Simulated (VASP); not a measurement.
# LaP (Pm-3m) in VASP: settings compared, part 2 of 2

VASP 6.6.1. The steps go on from the part before.

## Step 3: Single point, PBE-based screened hybrid with 35 % exact exchange

Contents of POSCAR:

```
LaP
1.0
    3.6496601442      0.0000000000      0.0000000000
    0.0000000000      3.6496601442      0.0000000000
    0.0000000000      0.0000000000      3.6496601442
La P
1 1
Direct
    0.0000000000      0.0000000000      0.0000000000
    0.5000000000      0.5000000000      0.5000000000
```

Contents of INCAR.step1:

```
ALGO = Normal
EDIFF = 1E-5
ENCUT = 400
GGA = PE
GGA_COMPAT = F
ISIF = 2
ISMEAR = -1
LASPH = T
LCHARG = F
LMAXMIX = 6
LREAL = F
LWAVE = T
NBANDS = 15
NELM = 200
PREC = Accurate
SIGMA = 0.02
```

Contents of INCAR.step2:

```
AEXX = 0.35
ALGO = Normal
EDIFF = 1E-6
ENCUT = 400
GGA = PE
GGA_COMPAT = F
HFSCREEN = 0.2078
ISIF = 2
ISMEAR = -1
ISTART = 1
LASPH = T
LCHARG = F
LHFCALC = T
LMAXMIX = 6
LREAL = F
LWAVE = F
NBANDS = 15
NELM = 200
PREC = Accurate
PRECFOCK = Normal
SIGMA = 0.02
```

Contents of KPOINTS:

```
k-points
0
Gamma
  4 4 4
```

Potentials or basis: VASP PAW PBE potentials, release 64 (La, P).

Command:

```sh
> cat potpaw_PBE.64/La/POTCAR potpaw_PBE.64/P/POTCAR > POTCAR
> cp INCAR.step1 INCAR
> mpirun -np 1 vasp_std > vasp.out
> cp INCAR.step2 INCAR
> mpirun -np 1 vasp_std > vasp.out
```

OUTCAR:

```text
AEXX = 0.35
   EDIFF = 1E-6
   ENCUT = 400
   GGA = PE
   HFSCREEN = 0.2078
   ISIF = 2
   ISMEAR = -1
   ISTART = 1
   LASPH = T
   LHFCALC = T
   LREAL = F
   NELM = 200
   PREC = Accurate
   PRECFOCK = Normal

 ion  position               nearest neighbor table
   1  0.000  0.000  0.000-   2 3.16   2 3.16   2 3.16   2 3.16   2 3.16   2 3.16   2 3.16   2 3.16

   2  0.500  0.500  0.500-   1 3.16   1 3.16   1 3.16   1 3.16   1 3.16   1 3.16   1 3.16   1 3.16

  LATTYP: Found a simple cubic cell.
 ALAT       =     3.6496601442

  Lattice vectors:

 A1 = (   3.6496601442,   0.0000000000,   0.0000000000)
 A2 = (   0.0000000000,   3.6496601442,   0.0000000000)
 A3 = (   0.0000000000,   0.0000000000,   3.6496601442)

Analysis of symmetry for initial positions (statically):
=====================================================================
 Subroutine PRICEL returns:
 Original cell was already a primitive cell.

 Routine SETGRP: Setting up the symmetry group for a
 simple cubic supercell.

 Subroutine GETGRP returns: Found 48 space group operations
 (whereof 48 operations were pure point group operations)
 out of a pool of 48 trial point group operations.

The static configuration has the point symmetry O_h .

Analysis of symmetry for dynamics (positions and initial velocities):
=====================================================================
 Subroutine PRICEL returns:
 Original cell was already a primitive cell.

 Routine SETGRP: Setting up the symmetry group for a
 simple cubic supercell.

 Subroutine GETGRP returns: Found 48 space group operations
 (whereof 48 operations were pure point group operations)
 out of a pool of 48 trial point group operations.

The dynamic configuration has the point symmetry O_h .

 Subroutine INISYM returns: Found 48 space group operations
 (whereof 48 operations are pure point group operations),
 and found     1 'primitive' translations

----------------------------------------------------------------------------------------

                                     Primitive cell

  volume of cell :      48.6135

  direct lattice vectors                    reciprocal lattice vectors
     3.649660144  0.000000000  0.000000000     0.273998115  0.000000000  0.000000000
     0.000000000  3.649660144  0.000000000     0.000000000  0.273998115  0.000000000
     0.000000000  0.000000000  3.649660144     0.000000000  0.000000000  0.273998115

  length of vectors
     3.649660144  3.649660144  3.649660144     0.273998115  0.273998115  0.273998115

  position of ions in fractional coordinates (direct lattice)
     0.000000000  0.000000000  0.000000000
     0.500000000  0.500000000  0.500000000

  ion indices of the primitive-cell ions
   primitive index   ion index
                 1           1
                 2           2

----------------------------------------------------------------------------------------

 KPOINTS: k-points

Automatic generation of k-mesh.
[... 36 lines left out ...]
   dimension x,y,z NGX =    24 NGY =   24 NGZ =   24
   dimension x,y,z NGXF=    48 NGYF=   48 NGZF=   48
   ions per type =               1   1
   NGX,Y,Z   is equivalent  to a cutoff of  10.93, 10.93, 10.93 a.u.
   NGXF,Y,Z  is equivalent  to a cutoff of  21.86, 21.86, 21.86 a.u.
 SYSTEM =  unknown system
   PREC   = accura    normal or accurate (medium, high low for compatibility)
   ISTART =      1    job   : 0-new  1-cont  2-samecut
   ICHARG =      0    charge: 1-file 2-atom 10-const
   ISPIN  =      1    spin polarized calculation?
   LNONCOLLINEAR =      F non collinear calculations
   LSORBIT =      F    spin-orbit coupling
   LASPH  =      T    aspherical Exc in radial PAW
   ENCUT  =  400.0 eV  29.40 Ry    5.42 a.u.   5.95  5.95  5.95*2*pi/ulx,y,z
   NELM   =    200;   NELMIN=  2; NELMDL=  0     # of ELM steps
   EDIFF  = 0.1E-05   stopping-criterion for ELM
   LREAL  =      F    real-space projection
   EDIFFG = 0.1E-04   stopping-criterion for IOM
   NSW    =      0    number of steps for IOM
   IBRION =     -1    ionic relax: 0-MD 1-quasi-New 2-CG
   NFREE  =      0    steps in history (QN), initial steepest desc. (CG)
   ISIF   =      2    stress and relaxation
   ISYM   =      3    0-nonsym 1-usesym 2-fastsym
   POTIM  = 0.5000    time-step for ionic-motion
   TEBEG  =    0.0;   TEEND  =   0.0 temperature during run
   PSTRESS=    0.0 pullay stress
   NELECT =      16.0000    total number of electrons
   NUPDOWN=      -1.0000    fix difference up-down
   EMIN   =  10.00;   EMAX   =-10.00  energy-range for DOS
   EFERMI =   0.00;   METHOD = LEGACY
   ISMEAR =    -1;   SIGMA  =   0.02  broadening in eV -4-tet -1-fermi 0-gaus
   EFERMI_NEDOS =   21; number of points for ismear=-14 and -15
   IALGO  =     38    algorithm
   IMIX   =      1    mixing-type and parameters
     AMIX     =   0.40;   BMIX     =  1.00
     AMIX_MAG =   1.60;   BMIX_MAG =  1.00
  volume/ion in A,a.u.               =      24.31       164.03
  Fermi-wavevector in a.u.,A,eV,Ry     =   1.130305  2.135967 17.382666  1.277590
  Thomas-Fermi vector in A             =   2.267001
   LORBIT       =      0    0 simple, 1 ext, 2 COOP (PROOUT), +10 PAW based schemes
   GGA     = PE    functional components
   LHFCALC =     T    Hartree Fock is set to
   PRECFOCK=normal    Normal, Fast or Accurate (Low or Medium for compatibility)
   ENCUT4O =  -1.0   cutoff for four orbital integrals eV
   NKREDX  =     1    reduce k-point grid by
   NKREDY  =     1    reduce k-point grid by
   NKREDZ  =     1    reduce k-point grid by
   AEXX    =    0.3500 exact exchange contribution
   HFSCREEN=    0.2078 screening length (either q_TF or 0.3 A-1)
   HFSCREENC=   0.2078 screening length for correlation (either q_TF or 0.3 A-1)
   ENCUTFOCK=  -1.0 apply spherical cutoff to Coloumb kernel
   IVDW    =     0    specifies the selected vdW correction
   LEPSILON=     F    determine dielectric tensor
   LRPA    =     F    only Hartree local field effects (RPA)
 non-spin polarized calculation
  energy-cutoff  :      400.00
  volume of cell :       48.61
 maximum number of plane-waves:       912
 NGX is ok and might be reduce to    24
  NGX = 18; NGY = 18; NGZ = 18

 number of electron      15.9999999 magnetization

 Free energy of the ion-electron system (eV)
  ---------------------------------------------------
  ext. energy  EPLUGINS =         0.00000000
  ---------------------------------------------------
  free energy    TOTEN  =       -14.71298179 eV

  energy without entropy =      -14.71054904  energy(sigma->0) =      -14.71176541

 E-fermi :   8.3062     XC(G=0):  -7.8466

 val. band max:        8.2925132356   @ k =   0.2500   0.0000   0.0000
 cond. band min:       8.4204159867   @ k =   0.0000   0.0000   0.0000
 fundamental gap:      0.1279027511
 Fermi energy:         8.3062277392

 k-point     1 :       0.0000    0.0000    0.0000
  band No.  band energies     occupation
      1     -28.1799      2.00000
      2      -9.8573      2.00000
      3      -9.8573      2.00000
      4      -9.8573      2.00000
      5      -3.7423      2.00000
      6       7.7167      2.00000
      7       7.7167      2.00000
      8       8.4204      0.00661
      9       8.4204      0.00661
     10       8.4204      0.00660
     11      13.4466      0.00000
     12      13.4466      0.00000
     13      13.4466      0.00000
     14      13.8751      0.00000
[... 149 lines left out ...]
      2     -10.5487      2.00000
      3     -10.5487      2.00000
      4     -10.5487      2.00000
      5      -1.3410      2.00000
      6       3.4515      2.00000
      7       3.4515      2.00000
      8       3.4515      2.00000
      9      13.4304      0.00000
     10      13.4304      0.00000
     11      13.4304      0.00000
     12      13.9881      0.00000
     13      13.9881      0.00000
     14      13.9881      0.00000
     15      14.0151      0.00000

------------------------ aborting loop because EDIFF is reached ----------------------------------------

  FORCE on cell =-STRESS in cart. coord.  units (eV):
  Direction    XX          YY          ZZ          XY          YZ          ZX
  --------------------------------------------------------------------------------------
  -------------------------------------------------------------------------------------
  Total       -0.5710459     -0.5710459     -0.5710459     -0.0000000     -0.0000000     -0.0000000
  in kB      -18.8202024    -18.8202024    -18.8202024     -0.0000000     -0.0000000     -0.0000000
  external PRESSURE =     -18.8202024 kB  Pullay stress =       0.0000000 kB

 VOLUME and BASIS-vectors are now :
 -----------------------------------------------------------------------------
  energy-cutoff  :      400.00
  volume of cell :       48.61
      direct lattice vectors                 reciprocal lattice vectors
     3.649660144  0.000000000  0.000000000     0.273998115  0.000000000  0.000000000
     0.000000000  3.649660144  0.000000000     0.000000000  0.273998115  0.000000000
     0.000000000  0.000000000  3.649660144     0.000000000  0.000000000  0.273998115

 POSITION                                       TOTAL-FORCE (eV/Angst)
 -----------------------------------------------------------------------------------
      0.00000      0.00000      0.00000         0.000000      0.000000      0.000000
      1.82483      1.82483      1.82483         0.000000      0.000000      0.000000
 -----------------------------------------------------------------------------------
    total drift:                               -0.000002     -0.000003     -0.000005

  FREE ENERGIE OF THE ION-ELECTRON SYSTEM (eV)
  ---------------------------------------------------
  free  energy   TOTEN  =       -14.7129817938 eV

  energy  without entropy=      -14.7105490353  energy(sigma->0) =      -14.71176541
```

It took 10 min on 1 thread of Intel Xeon 8481C, shared host; peak memory 0.25 GiB.

What came out:

```
Free energy            : -14.7130 eV
Pressure               : -1.9 GPa
Band gap on the k mesh : zero (bands 8 and 9 overlap by 0.43 eV)
```

Levels at points of the mesh, in eV from the Fermi level:
| k point | band 6 | band 7 | band 8 | band 9 | band 10 | band 11 |
| --- | --- | --- | --- | --- | --- | --- |
| (0.00, 0.00, 0.00) | -0.59 | -0.59 | 0.11 | 0.11 | 0.11 | 5.14 |
| (0.50, 0.00, 0.00) | -5.02 | -1.30 | -1.30 | 0.86 | 3.56 | 4.87 |
| (0.50, 0.50, 0.00) | -2.47 | -2.47 | 0.42 | 0.59 | 2.86 | 2.86 |
| (0.50, 0.50, 0.50) | -4.85 | -4.85 | -4.85 | 5.12 | 5.12 | 5.12 |

Caveat: the k points lie up to 0.43 Å⁻¹ apart; the structure was generated, so it needn't be the stable form of LaP; the PAW data sets were made with another functional, which shifts forces and pressure a little; spin-orbit coupling is left out, which moves the levels of the heavy elements.

## Step 4: Single point, PBEsol

Contents of INCAR:

```
PREC = Accurate ; ENCUT = 500
EDIFF = 1E-6 ; ISMEAR = -1
SIGMA = 0.02 ; LREAL = False
LASPH = True ; NELM = 200
ALGO = Normal ; ISIF = 2
LWAVE = False ; LCHARG = True
GGA = PS ; LELF = True
LVHAR = True ; NBANDS = 15
GGA_COMPAT = False ; LMAXMIX = 6
```

Contents of KPOINTS:

```
Automatic mesh
0
Gamma
  6 6 6
```

POSCAR is that of step 3.

Potentials or basis: VASP PAW PBE potentials, release 64 (La, P).

Command:

```sh
> cat potpaw_PBE.64/La/POTCAR potpaw_PBE.64/P/POTCAR > POTCAR
> mpirun -np 1 vasp_std > vasp.out
```

OUTCAR:

```text
PREC = Accurate
   ENCUT = 500
   EDIFF = 1E-6
   ISMEAR = -1
   LREAL = False
   LASPH = True
   NELM = 200
   ISIF = 2
   GGA = PS

 ion  position               nearest neighbor table
   1  0.000  0.000  0.000-   2 3.16   2 3.16   2 3.16   2 3.16   2 3.16   2 3.16   2 3.16   2 3.16

   2  0.500  0.500  0.500-   1 3.16   1 3.16   1 3.16   1 3.16   1 3.16   1 3.16   1 3.16   1 3.16

  LATTYP: Found a simple cubic cell.
 ALAT       =     3.6496601442

  Lattice vectors:

 A1 = (   3.6496601442,   0.0000000000,   0.0000000000)
 A2 = (   0.0000000000,   3.6496601442,   0.0000000000)
 A3 = (   0.0000000000,   0.0000000000,   3.6496601442)

Analysis of symmetry for initial positions (statically):
=====================================================================
 Subroutine PRICEL returns:
 Original cell was already a primitive cell.

 Routine SETGRP: Setting up the symmetry group for a
 simple cubic supercell.

 Subroutine GETGRP returns: Found 48 space group operations
 (whereof 48 operations were pure point group operations)
 out of a pool of 48 trial point group operations.

The static configuration has the point symmetry O_h .

Analysis of symmetry for dynamics (positions and initial velocities):
=====================================================================
 Subroutine PRICEL returns:
 Original cell was already a primitive cell.

 Routine SETGRP: Setting up the symmetry group for a
 simple cubic supercell.

 Subroutine GETGRP returns: Found 48 space group operations
 (whereof 48 operations were pure point group operations)
 out of a pool of 48 trial point group operations.

The dynamic configuration has the point symmetry O_h .

 Subroutine INISYM returns: Found 48 space group operations
 (whereof 48 operations are pure point group operations),
 and found     1 'primitive' translations

----------------------------------------------------------------------------------------

                                     Primitive cell

  volume of cell :      48.6135

[... 113 lines left out ...]
   LRPA    =     F    only Hartree local field effects (RPA)
 non-spin polarized calculation
  energy-cutoff  :      500.00
  volume of cell :       48.61
 maximum number of plane-waves:      1253
 NGX is ok and might be reduce to    28
   NGX = 13   NGY = 13   NGZ = 13

 number of electron      16.0000004 magnetization

 Free energy of the ion-electron system (eV)
  ---------------------------------------------------
  ext. energy  EPLUGINS =         0.00000000
  ---------------------------------------------------
  free energy    TOTEN  =       -13.53388028 eV

  energy without entropy =      -13.53093448  energy(sigma->0) =      -13.53240738

 E-fermi :   8.2156     XC(G=0): -10.4654

 val. band max:        8.2098943908   @ k =   0.1667   0.0000   0.0000
 cond. band min:       8.3381940437   @ k =   0.5000   0.5000   0.0000
 fundamental gap:      0.1282996530
 Fermi energy:         8.2155958993

 k-point     1 :       0.0000    0.0000    0.0000
  band No.  band energies     occupation
      1     -24.2318      2.00000
      2      -7.5275      2.00000
      3      -7.5275      2.00000
      4      -7.5275      2.00000
      5      -1.7698      2.00000
      6       7.4620      2.00000
      7       7.4620      2.00000
      8       8.4833      0.00000
      9       8.4833      0.00000
     10       8.4833      0.00000
     11      10.6541      0.00000
     12      10.6541      0.00000
     13      10.6541      0.00000
     14      10.9653      0.00000
[... 329 lines left out ...]
      2      -8.2077      2.00000
      3      -8.2077      2.00000
      4      -8.2077      2.00000
      5       0.2618      2.00000
      6       4.3817      2.00000
      7       4.3817      2.00000
      8       4.3817      2.00000
      9      10.6786      0.00000
     10      10.6786      0.00000
     11      10.6786      0.00000
     12      11.0025      0.00000
     13      11.0025      0.00000
     14      11.0025      0.00000
     15      11.0962      0.00000

------------------------ aborting loop because EDIFF is reached ----------------------------------------

  FORCE on cell =-STRESS in cart. coord.  units (eV):
  Direction    XX          YY          ZZ          XY          YZ          ZX
  --------------------------------------------------------------------------------------
  -------------------------------------------------------------------------------------
  Total       -1.1541285     -1.1541285     -1.1541285      0.0000000      0.0000000      0.0000000
  in kB      -38.0371077    -38.0371077    -38.0371077      0.0000000      0.0000000      0.0000000
  external PRESSURE =     -38.0371077 kB  Pullay stress =       0.0000000 kB

 VOLUME and BASIS-vectors are now :
 -----------------------------------------------------------------------------
  energy-cutoff  :      500.00
  volume of cell :       48.61
      direct lattice vectors                 reciprocal lattice vectors
     3.649660144  0.000000000  0.000000000     0.273998115  0.000000000  0.000000000
     0.000000000  3.649660144  0.000000000     0.000000000  0.273998115  0.000000000
     0.000000000  0.000000000  3.649660144     0.000000000  0.000000000  0.273998115

 POSITION                                       TOTAL-FORCE (eV/Angst)
 -----------------------------------------------------------------------------------
      0.00000      0.00000      0.00000         0.000000      0.000000      0.000000
      1.82483      1.82483      1.82483         0.000000      0.000000      0.000000
 -----------------------------------------------------------------------------------
    total drift:                               -0.000000      0.000000      0.000000

  FREE ENERGIE OF THE ION-ELECTRON SYSTEM (eV)
  ---------------------------------------------------
  free  energy   TOTEN  =       -13.5338802845 eV

  energy  without entropy=      -13.5309344814  energy(sigma->0) =      -13.53240738
```

Run time: 48 s. Hardware: 1 thread of Intel Xeon (Emerald Rapids), shared host; peak memory 0.17 GiB.

Results:

| Item | Value |
| --- | --- |
| Free energy | -13.5339 eV |
| Pressure | -3.8 GPa |
| Band gap on the k mesh | zero (bands 8 and 9 overlap by 0.33 eV) |

Caveat: the cell stands under tension; the structure was generated, so it needn't be the stable form of LaP; semilocal functionals underestimate gaps, and a narrow one can read as zero; the PAW data sets were made with another functional, which shifts forces and pressure a little; spin-orbit coupling is left out, which moves the levels of the heavy elements.

## Step 5: Summary

| level | k mesh | cutoff (eV) | grid for exact exchange (PRECFOCK) | share of exact exchange | screening parameter | gap on the mesh (eV) | pressure (GPa) |
| --- | --- | --- | --- | --- | --- | --- | --- |
| PBE-based screened hybrid with 40 % exact exchange | 4 × 4 × 4 | 400 | Normal | 0.4 | 0.5 1/Å | none | -1.3 |
| PBE-based screened hybrid with 35 % exact exchange | 4 × 4 × 4 | 400 | Normal | 0.35 | 0.2078 1/Å | none | -1.9 |
| PBEsol | 6 × 6 × 6 | 500 | - | - | - | none | -3.8 |

Alike in all rows: task single point; potentials or basis VASP PAW PBE potentials, release 64 (La, P); no spin polarisation; cell as given; smearing fermi-dirac 0.02 eV.

Caveats: some runs use coarse meshes; the structure was generated, so it needn't be the stable form of LaP; the PAW data sets were made with another functional, which shifts forces and pressure a little; spin-orbit coupling is left out, which moves the levels of the heavy elements; the cell stands under tension (at least some runs); semilocal functionals underestimate gaps, and a narrow one can read as zero (at least some runs).

Absolute energies hang on the potentials; compare differences alone.

The gap in the log of VASP goes by the Fermi energy; the results here count the filled bands.